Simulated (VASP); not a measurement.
# PtAl2 (fluorite): computed properties

The numbers are results of r2SCAN meta-GGA, VASP's PBE PAW potentials (set 64) (plane waves; VASP), not measurements.

```json
{
  "space_group": "Fm-3m (225)",
  "cell": "a = 5.899 Å, b = 5.899 Å, c = 5.899 Å, α = 90.00°, β = 90.00°, γ = 90.00°",
  "volume_per_atom": "17.11 Å³/atom",
  "band gap (over mesh and band path)": "none (metal, semimetal or under 0.01 eV)",
  "hill_bulk_modulus": "143 GPa",
  "hill_shear_modulus": "23.8 GPa",
  "Poisson's ratio": "0.421",
  "density": "8.06 g/cm³",
  "optical Γ-point spectrum": "238 (×3), 282 (×3) cm⁻¹",
  "C11": "174 GPa",
  "C12": "128 GPa",
  "C44": "24.6 GPa"
}
```

```yaml
crystal:
  lattice:
    - [0.00000, 2.94966, 2.94966]
    - [2.94966, 0.00000, 2.94966]
    - [2.94966, 2.94966, 0.00000]
  atoms:
    - { symbol: Al, position: [0.25000, 0.25000, 0.25000] }
    - { symbol: Al, position: [0.75000, 0.75000, 0.75000] }
    - { symbol: Pt, position: [0.00000, 0.00000, 0.00000] }
```

Finite-difference elastic constants of metals are sensitive to mesh and smearing; shear constants can be off by tens of GPa. Unless said otherwise, spin-orbit coupling is left out, though it shifts the bands of the heavy elements here.

The compound is PtAl2 in the fluorite structure. It was relaxed first. Symmetry was kept, so distortions that lower it aren't found.
